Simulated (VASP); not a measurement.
Input of a VASP 6.6.1 run:

File INCAR:

```
  ALGO = Normal
  EDIFF = 1E-6
  ENCUT = 520
  GGA = PE
  ISIF = 2
  ISMEAR = -1
  LASPH = True
  LCHARG = False
  LREAL = False
  LWAVE = False
  NBANDS = 24
  NELM = 100
  PREC = Accurate
  SIGMA = 0.05
```

KPOINTS

```
k-points
0
Gamma
  4 4 2
```

File POSCAR:

```
BaCaH3Br
1.0
    2.1228270000      3.7474750000     -0.0285880000
   -2.1529550000      3.7648700000     -0.0097160000
   -0.0320020000     -0.0375020000      7.2332410000
Br H Ca Ba
1 3 1 1
Direct
    0.0088191421      0.9521018352      0.5141899382
    0.3161919752      0.3780246584      0.1280789875
    0.6436800499      0.7128941431      0.8520523517
    1.0023389209      0.0130644950      0.0020578327
    0.3058127314      0.3357819834      0.7969196702
    0.6836906164      0.6779763447      0.1647190472
```

Potentials or basis: VASP PAW PBE potentials, release 64 (Br, H, Ca_sv, Ba_sv).

Command:

```bash
$ cat potpaw_PBE.64/Br/POTCAR potpaw_PBE.64/H/POTCAR potpaw_PBE.64/Ca_sv/POTCAR potpaw_PBE.64/Ba_sv/POTCAR > POTCAR
$ mpirun -np 1 vasp_std > vasp.out
```

(1) What does it give for the band gap on the k mesh?

(2) Predict the pressure.

## Answers

(1) 2.10 eV, indirect (least direct gap 2.16 eV).

(2) 0.9 GPa.

Caveat: the k mesh is coarse (spacing up to 0.43 Å⁻¹), so the values aren't converged; spin-orbit coupling is left out, which moves the levels of the heavy elements.

Run time: the PBE single point behind this (6 atoms in its input) took 36 s of wall time on one MPI rank of Intel Xeon Platinum 8488C (Sapphire Rapids). The host was shared with other jobs.
